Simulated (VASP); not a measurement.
Method: TPSS meta-GGA, VASP's PBE PAW potentials (set 64) (plane waves; VASP).

A VASP calculation is set up with these files.

File POSCAR:
```
Li
3.0376830
 -0.5806290518   0.5830805914   0.5682314448
  0.5806290518  -0.5830805914   0.5682314448
  0.5806290518   0.5830805914  -0.5682314448
Li
1
direct
  0.0000000000   0.0000000000   0.0000000000
```

### KPOINTS
```
Automatic mesh
0
Gamma
13 13 13
0 0 0
```

### INCAR
```
! general
SYSTEM  = Li
PREC    = Accurate
ENCUT   = 520
LREAL   = .False.
LASPH   = .True.

! electronic loop
EDIFF   = 1E-6
NELM    = 100
ALGO    = Normal
LMIXTAU = .True.

! smearing
ISMEAR  = 1
SIGMA   = 0.1

! functional
METAGGA = TPSS

! ions
ISIF    = 2

! output
LWAVE   = .False.
LCHARG  = .False.
```

POTCAR, in this order: Li_sv (PBE.64 set). Program: vasp_std.

Output of the run:

### OSZICAR
```
       N       E                     dE             d eps       ncg     rms          rms(c)
DAV:   1    -0.619792560172E+00   -0.61979E+00   -0.70162E+02  3470   0.409E+02
DAV:   2    -0.386849624927E+01   -0.32487E+01   -0.31441E+01  5555   0.689E+01
DAV:   3    -0.414189484299E+01   -0.27340E+00   -0.26382E+00  5330   0.139E+01
DAV:   4    -0.414641075218E+01   -0.45159E-02   -0.45158E-02  5010   0.180E+00
DAV:   5    -0.414646812661E+01   -0.57374E-04   -0.57374E-04  5570   0.159E-01    0.301E+00
DAV:   6    -0.207853874272E+01    0.20679E+01   -0.49724E+00  3430   0.185E+01    0.238E-01
DAV:   7    -0.358578576875E+01   -0.15072E+01   -0.26769E-01  5040   0.747E+00    0.267E-01
DAV:   8    -0.265847562036E+01    0.92731E+00   -0.26671E+00  4215   0.123E+01    0.165E+00
DAV:   9    -0.279374358081E+01   -0.13527E+00   -0.99340E-02  3905   0.391E+00    0.957E-01
DAV:  10    -0.243452168327E+01    0.35922E+00   -0.43991E-01  3430   0.107E+01    0.167E+00
DAV:  11    -0.243420993678E+01    0.31175E-03   -0.16904E-01  3440   0.562E+00    0.224E+00
DAV:  12    -0.244671668163E+01   -0.12507E-01   -0.28443E-02  3490   0.243E+00    0.280E+00
DAV:  13    -0.244358495611E+01    0.31317E-02   -0.11541E-02  3450   0.178E+00    0.246E+00
DAV:  14    -0.258693245466E+01   -0.14335E+00   -0.93895E-02  3430   0.519E+00    0.608E-01
DAV:  15    -0.265284341156E+01   -0.65911E-01   -0.92364E-02  4385   0.521E+00    0.340E-01
DAV:  16    -0.264228283153E+01    0.10561E-01   -0.67015E-03  3435   0.839E-01    0.233E-01
DAV:  17    -0.264609392986E+01   -0.38111E-02   -0.37638E-03  3500   0.112E+00    0.167E-01
DAV:  18    -0.266544194464E+01   -0.19348E-01   -0.36959E-02  3850   0.229E+00    0.247E-01
DAV:  19    -0.266246422660E+01    0.29777E-02   -0.34290E-03  3450   0.650E-01    0.105E-01
DAV:  20    -0.266478684104E+01   -0.23226E-02   -0.81928E-04  4140   0.516E-01    0.939E-02
DAV:  21    -0.266525673130E+01   -0.46989E-03   -0.25080E-04  3505   0.279E-01    0.659E-02
DAV:  22    -0.266704655654E+01   -0.17898E-02   -0.15671E-03  4450   0.629E-01    0.633E-02
DAV:  23    -0.266689713059E+01    0.14943E-03   -0.82450E-05  3475   0.116E-01    0.461E-02
DAV:  24    -0.266693807949E+01   -0.40949E-04   -0.98088E-06  4495   0.598E-02    0.371E-02
DAV:  25    -0.266797876461E+01   -0.10407E-02   -0.21141E-03  3800   0.621E-01    0.463E-02
DAV:  26    -0.266777403200E+01    0.20473E-03   -0.25130E-04  3450   0.145E-01    0.228E-02
DAV:  27    -0.266790602442E+01   -0.13199E-03   -0.60639E-05  3640   0.132E-01    0.185E-02
DAV:  28    -0.266796835895E+01   -0.62335E-04   -0.41670E-05  4715   0.105E-01    0.151E-02
DAV:  29    -0.266801882917E+01   -0.50470E-04   -0.99513E-05  3905   0.180E-01    0.861E-03
DAV:  30    -0.266800677147E+01    0.12058E-04   -0.43204E-05  3830   0.125E-01    0.266E-03
DAV:  31    -0.266801543590E+01   -0.86644E-05   -0.33042E-05  3480   0.697E-02    0.124E-03
DAV:  32    -0.266801440179E+01    0.10341E-05   -0.53261E-06  5095   0.356E-02    0.606E-04
DAV:  33    -0.266801478862E+01   -0.38683E-06   -0.64079E-07  3440   0.110E-02
   1 F= -.26680148E+01 E0= -.26680479E+01  d E =0.994671E-04
```

File OUTCAR:
```
------------------------ aborting loop because EDIFF is reached ----------------------------------------
  FORCE on cell =-STRESS in cart. coord.  units (eV):
  Direction    XX          YY          ZZ          XY          YZ          ZX
  --------------------------------------------------------------------------------------
  Total       -0.1940540     -0.1939144     -0.1759646      0.0000000      0.0000000      0.0000000
  in kB      -14.4142924    -14.4039168    -13.0706090      0.0000000      0.0000000      0.0000000
  external PRESSURE =     -13.9629394 kB  Pullay stress =       0.0000000 kB
  volume of cell :       21.57
      direct lattice vectors                 reciprocal lattice vectors
    -1.763767000  1.771214000  1.726107000     0.000000000  0.282292258  0.289669180
     1.763767000 -1.771214000  1.726107000     0.283484156  0.000000000  0.289669180
     1.763767000  1.771214000 -1.726107000     0.283484156  0.282292258  0.000000000
 POSITION                                       TOTAL-FORCE (eV/Angst)
 -----------------------------------------------------------------------------------
      0.00000      0.00000      0.00000         0.000000      0.000000      0.000000
 -----------------------------------------------------------------------------------
    total drift:                               -0.000000      0.000000      0.000000
  FREE ENERGIE OF THE ION-ELECTRON SYSTEM (eV)
  ---------------------------------------------------
  free  energy   TOTEN  =        -2.6680147886 eV

  energy  without entropy=       -2.6681142558  energy(sigma->0) =       -2.66804794
```
(Selected blocks of OUTCAR.)

The compound is Li in the bcc structure. The cell was not relaxed at this level, and it is slightly strained from cubic to body-centred orthorhombic (Immm). The run is one of a series of settings (GGA removed, LMIXTAU = .TRUE., METAGGA = TPSS against the base run), some of them coarse on purpose.
